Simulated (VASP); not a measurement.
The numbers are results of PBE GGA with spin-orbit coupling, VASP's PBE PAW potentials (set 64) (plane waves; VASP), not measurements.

VASP input:

**POSCAR**
```
SiRu
1
    4.7486230000     0.0000000000     0.0000000000
    0.0000000000     4.7486230000     0.0000000000
    0.0000000000     0.0000000000     4.7486230000
Si Ru
4 4
Direct
  0.1624200000   0.3375800000   0.6624200000
  0.3375800000   0.6624200000   0.1624200000
  0.6624200000   0.1624200000   0.3375800000
  0.8375800000   0.8375800000   0.8375800000
  0.8705900000   0.6294100000   0.3705900000
  0.6294100000   0.3705900000   0.8705900000
  0.3705900000   0.8705900000   0.6294100000
  0.1294100000   0.1294100000   0.1294100000
```

### KPOINTS
```
Automatic mesh
0
G
7 7 7
```

### INCAR
```
ALGO = Normal
EDIFF = 1E-6
ENCUT = 300
GGA = PE
GGA_COMPAT = .False.
ISIF = 2
ISMEAR = -1
LASPH = .True.
LCHARG = .False.
LMAXMIX = 4
LNONCOLLINEAR = .True.
LORBIT = 11
LREAL = .False.
LSORBIT = .True.
LWAVE = .False.
MAGMOM = 0.0 0.0 0.0 0.0 0.0 0.0 0.0 0.0 0.0 0.0 0.0 0.0 0.0 0.0 0.0 0.0 0.0 0.0 0.0 0.0 0.0 0.0 0.0 0.0
NELM = 100
PREC = Accurate
SIGMA = 0.05
SYSTEM = SiRu
```

POTCAR, in this order: Si Ru_pv (PBE.64 set). Program: vasp_ncl.

The resulting files:

OUTCAR:
```
 ion  position               nearest neighbor table
   1  0.162  0.338  0.662-   5 2.40   6 2.43   7 2.43   8 2.43   7 2.72   8 2.72   6 2.72   2 2.95
                             2 2.95   3 2.95   4 2.95   3 2.95   4 2.95
   2  0.338  0.662  0.162-   6 2.40   5 2.43   7 2.43   8 2.43   5 2.72   7 2.72   8 2.72   1 2.95
                             1 2.95   3 2.95   3 2.95   4 2.95   4 2.95
   3  0.662  0.162  0.338-   7 2.40   6 2.43   5 2.43   8 2.43   6 2.72   5 2.72   8 2.72   1 2.95
                             4 2.95   2 2.95   2 2.95   1 2.95   4 2.95
   4  0.838  0.838  0.838-   8 2.40   6 2.43   7 2.43   5 2.43   6 2.72   5 2.72   7 2.72   2 2.95
                             3 2.95   1 2.95   3 2.95   1 2.95   2 2.95
   5  0.871  0.629  0.371-   1 2.40   2 2.43   3 2.43   4 2.43   3 2.72   4 2.72   2 2.72   8 2.91
                             6 2.91   6 2.91   8 2.91   7 2.91   7 2.91
   6  0.629  0.371  0.871-   2 2.40   1 2.43   3 2.43   4 2.43   1 2.72   3 2.72   4 2.72   8 2.91
                             5 2.91   5 2.91   7 2.91   7 2.91   8 2.91
   7  0.371  0.871  0.629-   3 2.40   2 2.43   1 2.43   4 2.43   2 2.72   1 2.72   4 2.72   8 2.91
                             8 2.91   5 2.91   6 2.91   6 2.91   5 2.91
   8  0.129  0.129  0.129-   4 2.40   2 2.43   3 2.43   1 2.43   2 2.72   1 2.72   3 2.72   5 2.91
                             6 2.91   7 2.91   7 2.91   5 2.91   6 2.91
  LATTYP: Found a simple cubic cell.
 ALAT       =     4.7486230000
 Subroutine PRICEL returns:
 Original cell was already a primitive cell.
 Subroutine GETGRP returns: Found 12 space group operations
The static configuration has the point symmetry C_3 .
 The point group associated with its full space group is T   .
The dynamic configuration has the point symmetry C_3 .
...
```

File OSZICAR:
```
       N       E                     dE             d eps       ncg     rms          rms(c)
DAV:   1     0.557158946272E+03    0.55716E+03   -0.30243E+04  7164   0.113E+03
DAV:   2    -0.316746742422E+02   -0.58883E+03   -0.56176E+03  6622   0.388E+02
DAV:   3    -0.664244141114E+02   -0.34750E+02   -0.33648E+02  7354   0.862E+01
DAV:   4    -0.671931313499E+02   -0.76872E+00   -0.76503E+00  7040   0.119E+01
DAV:   5    -0.672120840722E+02   -0.18953E-01   -0.18939E-01  7626   0.183E+00    0.305E+01
DAV:   6    -0.647041849552E+02    0.25079E+01   -0.21153E+01  6690   0.263E+01    0.724E+00
DAV:   7    -0.642605993705E+02    0.44359E+00   -0.28727E+00  6638   0.979E+00    0.716E+00
DAV:   8    -0.641555142901E+02    0.10509E+00   -0.37406E-01  6592   0.334E+00    0.132E+00
DAV:   9    -0.641534982101E+02    0.20161E-02   -0.20438E-02  7412   0.699E-01    0.581E-01
DAV:  10    -0.641527196412E+02    0.77857E-03   -0.10950E-03  6824   0.193E-01    0.349E-01
DAV:  11    -0.641525512786E+02    0.16836E-03   -0.96367E-04  6902   0.200E-01    0.616E-02
DAV:  12    -0.641525336725E+02    0.17606E-04   -0.92828E-05  6730   0.655E-02    0.328E-02
DAV:  13    -0.641525335772E+02    0.95336E-07   -0.44778E-06  6332   0.116E-02
   1 F= -.64152534E+02 E0= -.64146549E+02  d E =-.119693E-01  mag=    -0.0000     0.0000    -0.0000
```

**OUTCAR**
```
------------------------ aborting loop because EDIFF is reached ----------------------------------------
  FORCE on cell =-STRESS in cart. coord.  units (eV):
  Direction    XX          YY          ZZ          XY          YZ          ZX
  --------------------------------------------------------------------------------------
  Total       -1.5799629     -1.5799629     -1.5799629      0.0000000      0.0000000     -0.0000000
  in kB      -23.6403766    -23.6403766    -23.6403766      0.0000000      0.0000000     -0.0000000
  external PRESSURE =     -23.6403766 kB  Pullay stress =       0.0000000 kB
  volume of cell :      107.08
      direct lattice vectors                 reciprocal lattice vectors
     4.748623000  0.000000000  0.000000000     0.210587364  0.000000000  0.000000000
     0.000000000  4.748623000  0.000000000     0.000000000  0.210587364  0.000000000
     0.000000000  0.000000000  4.748623000     0.000000000  0.000000000  0.210587364
 POSITION                                       TOTAL-FORCE (eV/Angst)
 -----------------------------------------------------------------------------------
      0.77127      1.60304      3.14558         0.005323     -0.005323      0.005323
      1.60304      3.14558      0.77127        -0.005323      0.005323      0.005323
      3.14558      0.77127      1.60304         0.005323      0.005323     -0.005323
      3.97735      3.97735      3.97735        -0.005323     -0.005323     -0.005323
      4.13410      2.98883      1.75979         0.032205     -0.032205      0.032205
      2.98883      1.75979      4.13410        -0.032205      0.032205      0.032205
      1.75979      4.13410      2.98883         0.032205      0.032205     -0.032205
      0.61452      0.61452      0.61452        -0.032205     -0.032205     -0.032205
 -----------------------------------------------------------------------------------
    total drift:                               -0.000000     -0.000000     -0.000000
  FREE ENERGIE OF THE ION-ELECTRON SYSTEM (eV)
  ---------------------------------------------------
  free  energy   TOTEN  =       -64.1525335772 eV

  energy  without entropy=      -64.1405642883  energy(sigma->0) =      -64.14654893

 total charge

# of ion       s       p       d       tot
------------------------------------------
    1        0.739   0.853   0.000   1.591
    2        0.739   0.853   0.000   1.591
    3        0.739   0.853   0.000   1.591
    4        0.739   0.853   0.000   1.591
    5        0.328   6.307   6.156  12.792
    6        0.328   6.307   6.156  12.792
    7        0.328   6.307   6.156  12.792
    8        0.328   6.307   6.156  12.792
--------------------------------------------------
tot          4.268  28.640  24.625  57.532

 magnetization (x)

# of ion       s       p       d       tot
------------------------------------------
    1        0.000   0.000   0.000   0.000
    2       -0.000  -0.000   0.000  -0.000
    3        0.000   0.000   0.000   0.000
    4       -0.000  -0.000   0.000  -0.000
    5       -0.000   0.000   0.000   0.000
    6        0.000  -0.000  -0.000  -0.000
    7       -0.000   0.000   0.000   0.000
    8        0.000  -0.000  -0.000  -0.000
--------------------------------------------------
tot         -0.000  -0.000  -0.000  -0.000

 magnetization (y)

# of ion       s       p       d       tot
------------------------------------------
    1       -0.000  -0.000   0.000  -0.000
    2        0.000   0.000   0.000   0.000
    3        0.000   0.000   0.000   0.000
    4       -0.000  -0.000   0.000  -0.000
    5        0.000  -0.000  -0.000  -0.000
    6       -0.000   0.000   0.000   0.000
    7       -0.000   0.000   0.000   0.000
    8        0.000  -0.000  -0.000  -0.000
--------------------------------------------------
tot          0.000  -0.000   0.000   0.000

 magnetization (z)

# of ion       s       p       d       tot
------------------------------------------
    1        0.000   0.000   0.000   0.000
    2        0.000   0.000   0.000   0.000
    3       -0.000  -0.000   0.000  -0.000
    4       -0.000  -0.000   0.000  -0.000
    5       -0.000   0.000   0.000   0.000
    6       -0.000   0.000   0.000   0.000
    7        0.000  -0.000  -0.000  -0.000
    8        0.000  -0.000  -0.000  -0.000
--------------------------------------------------
tot         -0.000   0.000   0.000   0.000

 Ion:    1  E_soc:     -0.0006022

 Ion:    2  E_soc:     -0.0006022

 Ion:    3  E_soc:     -0.0006022

 Ion:    4  E_soc:     -0.0006022

 Ion:    5  E_soc:     -0.2504811

 Ion:    6  E_soc:     -0.2504811

 Ion:    7  E_soc:     -0.2504811

 Ion:    8  E_soc:     -0.2504811
```
(Selected blocks of OUTCAR.)

File OUTCAR:
```
 val. band max:       11.8682688055   @ k =   0.2857   0.0000   0.0000

 cond. band min:      12.0745303469   @ k =   0.2857   0.2857   0.0000


 Fermi energy:        11.9503132646

 k-point     1 :       0.0000    0.0000    0.0000
  band No.  band energies     occupation
      1     -33.0508      1.00000
      2     -33.0508      1.00000
      3     -33.0508      1.00000
      4     -33.0508      1.00000
      5     -33.0418      1.00000
      6     -33.0418      1.00000
      7     -32.9325      1.00000
      8     -32.9325      1.00000
      9     -29.8923      1.00000
     10     -29.8923      1.00000
     11     -29.8582      1.00000
     12     -29.8582      1.00000
     13     -29.8582      1.00000
     14     -29.8582      1.00000
     15     -29.7892      1.00000
     16     -29.7892      1.00000
     17     -29.7158      1.00000
     18     -29.7158      1.00000
     19     -29.7158      1.00000
     20     -29.7158      1.00000
     21     -29.5750      1.00000
     22     -29.5750      1.00000
     23     -29.5750      1.00000
     24     -29.5750      1.00000
     25      -0.4373      1.00000
     26      -0.4373      1.00000
     27       3.6273      1.00000
     28       3.6273      1.00000
     29       3.6273      1.00000
     30       3.6273      1.00000
     31       3.6656      1.00000
     32       3.6656      1.00000
     33       6.5957      1.00000
     34       6.5957      1.00000
     35       6.5957      1.00000
     36       6.5957      1.00000
     37       6.5981      1.00000
     38       6.5981      1.00000
     39       7.4127      1.00000
     40       7.4127      1.00000
     41       7.4827      1.00000
     42       7.4827      1.00000
     43       7.4843      1.00000
     44       7.4843      1.00000
     45       7.4843      1.00000
     46       7.4843      1.00000
     47       8.2368      1.00000
     48       8.2368      1.00000
     49       8.2368      1.00000
     50       8.2368      1.00000
     51       8.3061      1.00000
...
```

At this cut-off the stress carries a Pulay error, which pulls relaxed volumes low.

The structure comes from a computed database's SiRu entry; how it stands against other phases isn't given here. The cell was not relaxed at this level. The run is one of a series of settings (GGA_COMPAT = .FALSE., LNONCOLLINEAR = .TRUE., LSORBIT = .TRUE., MAGMOM = 0.0 0.0 0.0 0.0 0.0 0.0 0.0 0.0 0.0 0.0 0.0 0.0 0.0 0.0 0.0 0.0 0.0 0.0 0.0 0.0 0.0 0.0 0.0 0.0, program vasp_ncl against the base run), some of them coarse on purpose.
